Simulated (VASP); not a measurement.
HfOs, 6 atoms in the cell. The cell holds a slab with vacuum, 6 atoms: a = 3.382 Å, b = 4.625 Å, c = 14.110 Å, α = 90.00°, β = 90.00°, γ = 88.35°. The cell was built by a generator and needn't be a form met in nature.

```yaml
Program: VASP 6.6.1
Task: single point
Functional: PBE
Potentials_or_basis: VASP PAW PBE potentials, release 64 (Os, Hf_pv)
Cutoff: 520 eV
k_mesh: 4 × 3 × 1
Occupations: methfessel-paxton, width 0.15 eV
Spin: no spin polarisation
Dipole_correction: no
Further_INCAR_settings: ALGO = Normal; EDIFF = 1e-06; NBANDS = 36
```

Potentials or basis: VASP PAW PBE potentials, release 64 (Os, Hf_pv).

Run with:

```bash
$ cat potpaw_PBE.64/Os/POTCAR potpaw_PBE.64/Hf_pv/POTCAR > POTCAR
$ mpirun -np 1 vasp_std > vasp.out
```

Hardware: 1 thread of Intel(R) Xeon(R) Platinum 8488C (Sapphire Rapids), on a shared host.

Question: Estimate the wall time of this run.

Answer: Wall time 2.4 min on 1 thread of Intel(R) Xeon(R) Platinum 8488C (Sapphire Rapids), with other jobs on the host, peak memory 0.32 GiB. Counts: scf iterations 24, k points 7.
